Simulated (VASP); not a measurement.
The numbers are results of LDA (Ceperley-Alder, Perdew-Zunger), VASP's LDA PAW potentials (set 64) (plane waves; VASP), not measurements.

VASP input:

### POSCAR
```
SiC
1
    4.3295900154     0.0000000000     0.0000000000
    0.0000000000     3.0639139919     0.0000000000
    0.0000000000     0.0000000000     3.0639139919
Si C
2 2
Direct
  0.0000000000   0.0000000000   0.0000000000
  0.5000000000   0.5000000000   0.5000000000
  0.2500000000   0.0000000000   0.5000000000
  0.7500000000   0.5000000000   0.0000000000
```

File KPOINTS:
```
Automatic mesh
0
Gamma
5 7 7
0 0 0
```

### INCAR
```
# general
SYSTEM               =  SiC
PREC                 =  Accurate
ENCUT                =  620   # plane-wave cut-off (eV)
LREAL                =  .FALSE.   # projection in real space or not
LASPH                =  .TRUE.   # aspherical one-centre terms

# electronic loop
EDIFF                =  1E-6
NELM                 =  100
ALGO                 =  Normal   # blocked Davidson

# smearing
ISMEAR               =  0   # Gaussian
SIGMA                =  0.05   # width (eV)

# ions
IBRION               =  2
NSW                  =  30
ISIF                 =  3   # ions, shape and volume
EDIFFG               =  -0.01

# output
LWAVE                =  .FALSE.
LCHARG               =  .FALSE.

# other
LATTICE_CONSTRAINTS  =  .FALSE. .FALSE. .TRUE.
```

POTCAR, in this order: Si C (LDA.64 set). Program: vasp_std.

The resulting files:

### OSZICAR
```
       N       E                     dE             d eps       ncg     rms          rms(c)
DAV:   1     0.388511975955E+02    0.38851E+02   -0.83193E+03   720   0.135E+03
DAV:   2    -0.341832027751E+02   -0.73034E+02   -0.66637E+02  1076   0.202E+02
DAV:   3    -0.374297786238E+02   -0.32466E+01   -0.32263E+01   936   0.426E+01
DAV:   4    -0.374670924423E+02   -0.37314E-01   -0.37289E-01   896   0.541E+00
DAV:   5    -0.374677645991E+02   -0.67216E-03   -0.67206E-03   920   0.677E-01    0.131E+01
DAV:   6    -0.334623289314E+02    0.40054E+01   -0.11848E+01   880   0.220E+01    0.602E+00
DAV:   7    -0.333313941732E+02    0.13093E+00   -0.10846E+00   920   0.700E+00    0.245E+00
DAV:   8    -0.332929879745E+02    0.38406E-01   -0.67708E-02   848   0.185E+00    0.651E-01
DAV:   9    -0.332887681600E+02    0.42198E-02   -0.88134E-03   900   0.689E-01    0.127E-01
DAV:  10    -0.332888117712E+02   -0.43611E-04   -0.51332E-04   860   0.178E-01    0.660E-02
DAV:  11    -0.332888135369E+02   -0.17657E-05   -0.16710E-05   908   0.393E-02    0.196E-02
DAV:  12    -0.332888120972E+02    0.14397E-05   -0.27792E-06   792   0.108E-02    0.582E-03
DAV:  13    -0.332888120168E+02    0.80388E-07   -0.76399E-07   568   0.560E-03
   1 F= -.33288812E+02 E0= -.33288812E+02  d E =-.332888E+02
       N       E                     dE             d eps       ncg     rms          rms(c)
DAV:   1    -0.332896694136E+02   -0.85732E-03   -0.15394E-03   896   0.347E-01    0.229E-02
DAV:   2    -0.332896778470E+02   -0.84334E-05   -0.63823E-05   860   0.643E-02    0.128E-02
DAV:   3    -0.332896874522E+02   -0.96052E-05   -0.60333E-06   916   0.177E-02    0.227E-03
DAV:   4    -0.332896890991E+02   -0.16468E-05   -0.47244E-07   508   0.520E-03    0.108E-03
DAV:   5    -0.332896912888E+02   -0.21897E-05   -0.12613E-07   492   0.284E-03    0.706E-04
DAV:   6    -0.332896913294E+02   -0.40677E-07   -0.15188E-08   464   0.109E-03
   2 F= -.33289691E+02 E0= -.33289691E+02  d E =-.879313E-03
```

### OUTCAR
```
------------------------ aborting loop because EDIFF is reached ----------------------------------------
  FORCE on cell =-STRESS in cart. coord.  units (eV):
  Direction    XX          YY          ZZ          XY          YZ          ZX
  --------------------------------------------------------------------------------------
  Total        0.0107336     -0.0194835     -0.0194501      0.0000000      0.0000000      0.0000000
  in kB        0.4234765     -0.7686861     -0.7673699      0.0000000      0.0000000      0.0000000
  external PRESSURE =      -0.3708598 kB  Pullay stress =       0.0000000 kB
  volume of cell :       40.61
      direct lattice vectors                 reciprocal lattice vectors
     4.329590015  0.000000000  0.000000000     0.230968751  0.000000000  0.000000000
     0.000000000  3.063913992  0.000000000     0.000000000  0.326379919  0.000000000
     0.000000000  0.000000000  3.061289726     0.000000000  0.000000000  0.326659705
  FREE ENERGIE OF THE ION-ELECTRON SYSTEM (eV)
  ---------------------------------------------------
  free  energy   TOTEN  =       -33.2896913294 eV

  energy  without entropy=      -33.2896913294  energy(sigma->0) =      -33.28969133

 reached required accuracy - stopping structural energy minimisation
```
(Selected blocks of OUTCAR.)

CONTCAR:
```
SiC
   1.00000000000000
     4.3295900154000000    0.0000000000000000    0.0000000000000000
     0.0000000000000000    3.0639139918999998    0.0000000000000000
     0.0000000000000000    0.0000000000000000    3.0612897260735972
  Si              C
     2     2
Direct
     0.0000000000000000    1.0000000000000000    1.0000000000000000
     0.5000000000000000    0.5000000000000000    0.5000000000000000
     0.2500000000000000    0.0000000000000000    0.5000000000000000
     0.7500000000000000    0.5000000000000000    0.0000000000000000
```

The compound is SiC in the zinc blende structure. This bulk cell without vacuum stands for a (110) film at zero nominal in-plane strain: the first two lattice vectors are held and the third is free. In unstrained cubic SiC the second and third vectors are equal, and the first is √2 times as long. The start cell misses this ratio slightly, and the third vector then shortens from 3.0639 to 3.0613 Å, which makes the tetragonal cell orthorhombic. Both small departures are numerical artefacts, not a response to strain.
